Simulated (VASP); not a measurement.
OSZICAR of a VASP run on Ti₂₄FO₄₇:

File OSZICAR:
```
...
RMM:   3    -0.634774829851E+03   -0.46600E-03   -0.65791E-03   501   0.201E-01    0.123E-01
RMM:   4    -0.634774702902E+03    0.12695E-03   -0.11559E-03   492   0.887E-02    0.100E-01
RMM:   5    -0.634774645748E+03    0.57154E-04   -0.44928E-04   480   0.592E-02    0.308E-02
RMM:   6    -0.634774637746E+03    0.80019E-05   -0.11169E-04   470   0.294E-02    0.193E-02
RMM:   7    -0.634774639865E+03   -0.21190E-05   -0.67701E-05   398   0.169E-02
  44 F= -.63477464E+03 E0= -.63477464E+03  d E =-.513941E-02
       N       E                     dE             d eps       ncg     rms          rms(c)
DAV:   1    -0.634775546875E+03   -0.90913E-03   -0.90867E-01   474   0.233E+00    0.253E-01
RMM:   2    -0.634777152129E+03   -0.16053E-02   -0.25610E-02   462   0.483E-01    0.268E-01
RMM:   3    -0.634777648634E+03   -0.49650E-03   -0.67021E-03   500   0.202E-01    0.138E-01
RMM:   4    -0.634777510368E+03    0.13827E-03   -0.11407E-03   495   0.861E-02    0.112E-01
RMM:   5    -0.634777444546E+03    0.65821E-04   -0.42004E-04   477   0.577E-02    0.339E-02
RMM:   6    -0.634777440375E+03    0.41715E-05   -0.11617E-04   475   0.281E-02    0.218E-02
RMM:   7    -0.634777440415E+03   -0.40098E-07   -0.50657E-05   360   0.151E-02
  45 F= -.63477744E+03 E0= -.63477744E+03  d E =-.280055E-02
       N       E                     dE             d eps       ncg     rms          rms(c)
DAV:   1    -0.634777396472E+03    0.43902E-04   -0.34504E-01   492   0.144E+00    0.159E-01
RMM:   2    -0.634778009571E+03   -0.61310E-03   -0.97188E-03   462   0.297E-01    0.170E-01
RMM:   3    -0.634778199840E+03   -0.19027E-03   -0.25440E-03   501   0.124E-01    0.872E-02
RMM:   4    -0.634778147766E+03    0.52074E-04   -0.43299E-04   495   0.529E-02    0.702E-02
RMM:   5    -0.634778123079E+03    0.24687E-04   -0.15032E-04   468   0.350E-02    0.213E-02
RMM:   6    -0.634778122169E+03    0.90976E-06   -0.42884E-05   360   0.171E-02
  46 F= -.63477812E+03 E0= -.63477812E+03  d E =-.348230E-02
       N       E                     dE             d eps       ncg     rms          rms(c)
DAV:   1    -0.634778880230E+03   -0.75715E-03   -0.69635E-01   474   0.204E+00    0.218E-01
RMM:   2    -0.634780149239E+03   -0.12690E-02   -0.20086E-02   462   0.431E-01    0.264E-01
RMM:   3    -0.634780567376E+03   -0.41814E-03   -0.53485E-03   499   0.179E-01    0.140E-01
RMM:   4    -0.634780444097E+03    0.12328E-03   -0.88114E-04   501   0.741E-02    0.117E-01
RMM:   5    -0.634780376971E+03    0.67126E-04   -0.34003E-04   472   0.524E-02    0.408E-02
RMM:   6    -0.634780373657E+03    0.33137E-05   -0.10131E-04   466   0.256E-02    0.281E-02
RMM:   7    -0.634780370772E+03    0.28848E-05   -0.39567E-05   342   0.133E-02
  47 F= -.63478037E+03 E0= -.63478037E+03  d E =-.224860E-02
       N       E                     dE             d eps       ncg     rms          rms(c)
DAV:   1    -0.634780128507E+03    0.24515E-03   -0.36142E-01   474   0.147E+00    0.162E-01
RMM:   2    -0.634780796021E+03   -0.66751E-03   -0.10466E-02   462   0.310E-01    0.195E-01
RMM:   3    -0.634781016762E+03   -0.22074E-03   -0.27927E-03   501   0.129E-01    0.105E-01
RMM:   4    -0.634780951771E+03    0.64990E-04   -0.46532E-04   499   0.542E-02    0.887E-02
RMM:   5    -0.634780918284E+03    0.33487E-04   -0.18479E-04   473   0.382E-02    0.325E-02
RMM:   6    -0.634780915093E+03    0.31913E-05   -0.51412E-05   405   0.185E-02
  48 F= -.63478092E+03 E0= -.63478092E+03  d E =-.279292E-02
       N       E                     dE             d eps       ncg     rms          rms(c)
DAV:   1    -0.634780954378E+03   -0.36094E-04   -0.71121E-01   474   0.206E+00    0.213E-01
RMM:   2    -0.634782287835E+03   -0.13335E-02   -0.19420E-02   462   0.423E-01    0.200E-01
RMM:   3    -0.634782663903E+03   -0.37607E-03   -0.50785E-03   497   0.174E-01    0.988E-02
RMM:   4    -0.634782593275E+03    0.70629E-04   -0.82019E-04   501   0.736E-02    0.791E-02
RMM:   5    -0.634782549138E+03    0.44137E-04   -0.25662E-04   476   0.465E-02    0.192E-02
RMM:   6    -0.634782552041E+03   -0.29031E-05   -0.79035E-05   446   0.222E-02
  49 F= -.63478255E+03 E0= -.63478255E+03  d E =-.163695E-02
       N       E                     dE             d eps       ncg     rms          rms(c)
DAV:   1    -0.634781885757E+03    0.66338E-03   -0.44972E-01   474   0.164E+00    0.168E-01
RMM:   2    -0.634782748996E+03   -0.86324E-03   -0.12405E-02   462   0.338E-01    0.157E-01
RMM:   3    -0.634782992260E+03   -0.24326E-03   -0.32559E-03   497   0.139E-01    0.792E-02
RMM:   4    -0.634782946603E+03    0.45657E-04   -0.52016E-04   499   0.589E-02    0.644E-02
RMM:   5    -0.634782918738E+03    0.27865E-04   -0.17232E-04   469   0.375E-02    0.164E-02
RMM:   6    -0.634782919708E+03   -0.96958E-06   -0.50677E-05   371   0.180E-02
  50 F= -.63478292E+03 E0= -.63478292E+03  d E =-.200462E-02
       N       E                     dE             d eps       ncg     rms          rms(c)
DAV:   1    -0.634782221976E+03    0.69676E-03   -0.87953E-01   474   0.230E+00    0.234E-01
RMM:   2    -0.634783950179E+03   -0.17282E-02   -0.24159E-02   462   0.472E-01    0.227E-01
RMM:   3    -0.634784432618E+03   -0.48244E-03   -0.62912E-03   498   0.194E-01    0.114E-01
RMM:   4    -0.634784337453E+03    0.95164E-04   -0.97675E-04   501   0.811E-02    0.926E-02
RMM:   5    -0.634784280082E+03    0.57372E-04   -0.33422E-04   477   0.523E-02    0.222E-02
RMM:   6    -0.634784282596E+03   -0.25141E-05   -0.96336E-05   465   0.253E-02
  51 F= -.63478428E+03 E0= -.63478428E+03  d E =-.136289E-02
       N       E                     dE             d eps       ncg     rms          rms(c)
DAV:   1    -0.634784049566E+03    0.23052E-03   -0.18150E-01   492   0.105E+00    0.109E-01
RMM:   2    -0.634784422645E+03   -0.37308E-03   -0.51204E-03   462   0.217E-01    0.104E-01
RMM:   3    -0.634784528804E+03   -0.10616E-03   -0.13538E-03   500   0.889E-02    0.527E-02
RMM:   4    -0.634784510449E+03    0.18355E-04   -0.21139E-04   508   0.375E-02    0.440E-02
RMM:   5    -0.634784498575E+03    0.11873E-04   -0.67522E-05   443   0.235E-02    0.115E-02
RMM:   6    -0.634784498659E+03   -0.83928E-07   -0.19526E-05   274   0.118E-02
  52 F= -.63478450E+03 E0= -.63478450E+03  d E =-.157895E-02
       N       E                     dE             d eps       ncg     rms          rms(c)
DAV:   1    -0.634784725127E+03   -0.22655E-03   -0.41148E-01   474   0.157E+00    0.161E-01
RMM:   2    -0.634785497761E+03   -0.77263E-03   -0.11312E-02   462   0.323E-01    0.162E-01
RMM:   3    -0.634785732088E+03   -0.23433E-03   -0.30517E-03   498   0.134E-01    0.836E-02
RMM:   4    -0.634785677782E+03    0.54306E-04   -0.47632E-04   503   0.569E-02    0.697E-02
RMM:   5    -0.634785647589E+03    0.30193E-04   -0.18935E-04   474   0.383E-02    0.201E-02
RMM:   6    -0.634785645368E+03    0.22212E-05   -0.48450E-05   400   0.191E-02
  53 F= -.63478565E+03 E0= -.63478565E+03  d E =-.114671E-02
       N       E                     dE             d eps       ncg     rms          rms(c)
DAV:   1    -0.634785176055E+03    0.47153E-03   -0.32610E-01   474   0.140E+00    0.146E-01
RMM:   2    -0.634785807362E+03   -0.63131E-03   -0.91369E-03   462   0.289E-01    0.146E-01
RMM:   3    -0.634785999485E+03   -0.19212E-03   -0.24721E-03   498   0.120E-01    0.757E-02
RMM:   4    -0.634785956676E+03    0.42809E-04   -0.39501E-04   502   0.517E-02    0.646E-02
RMM:   5    -0.634785933832E+03    0.22845E-04   -0.16489E-04   474   0.350E-02    0.201E-02
RMM:   6    -0.634785930426E+03    0.34058E-05   -0.40224E-05   340   0.175E-02
  54 F= -.63478593E+03 E0= -.63478593E+03  d E =-.143177E-02
       N       E                     dE             d eps       ncg     rms          rms(c)
DAV:   1    -0.634786017747E+03   -0.83915E-04   -0.26861E-01   474   0.127E+00    0.135E-01
RMM:   2    -0.634786507990E+03   -0.49024E-03   -0.72508E-03   462   0.257E-01    0.117E-01
RMM:   3    -0.634786645730E+03   -0.13774E-03   -0.19650E-03   500   0.106E-01    0.597E-02
RMM:   4    -0.634786614111E+03    0.31619E-04   -0.29299E-04   495   0.447E-02    0.449E-02
RMM:   5    -0.634786599916E+03    0.14195E-04   -0.10732E-04   467   0.285E-02    0.125E-02
RMM:   6    -0.634786599798E+03    0.11760E-06   -0.28183E-05   290   0.144E-02
  55 F= -.63478660E+03 E0= -.63478660E+03  d E =-.669372E-03
       N       E                     dE             d eps       ncg     rms          rms(c)
DAV:   1    -0.634786367474E+03    0.23244E-03   -0.17888E-01   474   0.103E+00    0.110E-01
RMM:   2    -0.634786701022E+03   -0.33355E-03   -0.48741E-03   462   0.211E-01    0.957E-02
RMM:   3    -0.634786793453E+03   -0.92431E-04   -0.13191E-03   501   0.866E-02    0.493E-02
RMM:   4    -0.634786771802E+03    0.21651E-04   -0.19700E-04   495   0.366E-02    0.372E-02
RMM:   5    -0.634786762475E+03    0.93274E-05   -0.74551E-05   448   0.235E-02
  56 F= -.63478676E+03 E0= -.63478676E+03  d E =-.832049E-03
       N       E                     dE             d eps       ncg     rms          rms(c)
DAV:   1    -0.634787001988E+03   -0.23019E-03   -0.89000E-02   492   0.726E-01    0.864E-02
RMM:   2    -0.634787146592E+03   -0.14460E-03   -0.27599E-03   462   0.158E-01    0.103E-01
RMM:   3    -0.634787204518E+03   -0.57926E-04   -0.77073E-04   505   0.663E-02    0.563E-02
RMM:   4    -0.634787182669E+03    0.21850E-04   -0.13769E-04   488   0.297E-02    0.470E-02
RMM:   5    -0.634787175369E+03    0.73001E-05   -0.70172E-05   455   0.219E-02
  57 F= -.63478718E+03 E0= -.63478718E+03  d E =-.412894E-03
```

Question: Which electronic solver shows in the log?

Answer: Each ionic step opens with blocked Davidson (DAV) and goes on with RMM-DIIS (RMM), the pattern of ALGO = Fast. The INCAR had ALGO = Fast.

Question: Can the final energy be trusted as converged?

Answer: Self-consistency was reached. It stopped with EDIFF = 1E-5, NELM = 100, NSW = 60 and EDIFFG = -0.03 after 57 ionic steps (PBE GGA, plane waves, VASP's PBE PAW potentials (set 64)).  The cell is charged, with a uniform compensating background. The supercell is sampled at Γ alone, which is coarse: total energies, pressure and levels can be off, energies of defects by several tenths of an eV.

The cell is a supercell of rutile TiO₂ with one O replaced by F (F_O2, charge +1), relaxed at fixed cell. The run is not spin-polarised, so no state with unpaired spins was tried.
